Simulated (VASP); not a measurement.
OSZICAR of a VASP run on InP:

File OSZICAR:
```
       N       E                     dE             d eps       ncg     rms          rms(c)
DAV:   1     0.182633566707E+03    0.18263E+03   -0.14724E+04   806   0.998E+02
DAV:   2    -0.339986551307E+02   -0.21663E+03   -0.20818E+03  1017   0.168E+02
DAV:   3    -0.506450016570E+02   -0.16646E+02   -0.16470E+02   997   0.504E+01
DAV:   4    -0.510289492337E+02   -0.38395E+00   -0.38107E+00  1014   0.888E+00
DAV:   5    -0.510410576255E+02   -0.12108E-01   -0.12100E-01   972   0.150E+00    0.152E+01
DAV:   6    -0.485123005663E+02    0.25288E+01   -0.48977E+00   946   0.677E+00    0.926E+00
DAV:   7    -0.481398728487E+02    0.37243E+00   -0.25387E+00   981   0.473E+00    0.235E+00
DAV:   8    -0.480938755284E+02    0.45997E-01   -0.40987E-01   925   0.216E+00    0.128E+00
DAV:   9    -0.480955101952E+02   -0.16347E-02   -0.31320E-02   988   0.852E-01    0.398E-01
DAV:  10    -0.480950458774E+02    0.46432E-03   -0.17627E-03  1000   0.182E-01    0.161E-01
DAV:  11    -0.480953320689E+02   -0.28619E-03   -0.24231E-04  1036   0.727E-02    0.819E-02
DAV:  12    -0.480955242929E+02   -0.19222E-03   -0.20756E-04   932   0.655E-02    0.199E-02
DAV:  13    -0.480955352114E+02   -0.10919E-04   -0.95057E-06   669   0.143E-02    0.143E-02
DAV:  14    -0.480955390352E+02   -0.38238E-05   -0.69007E-06   592   0.122E-02
   1 F= -.48095539E+02 E0= -.48095539E+02  d E =-.331310E-14
```

**Question.** Which electronic solver shows in the log?

**Answer.** It is blocked Davidson (ALGO = Normal, or the opening steps of other solvers). The INCAR had ALGO = Normal.

**Question.** Can the final energy be trusted as converged?

**Answer.** Self-consistency was reached. It stopped with EDIFF = 1E-5, NELM = 100 (PBE GGA, plane waves, VASP's PBE PAW potentials (set 64)).

The cell is a 12-atom supercell, built from InP (zinc blende) with its (111) planes slid along <112> and the atoms left unrelaxed, so the energy isn't that of the perfect crystal.
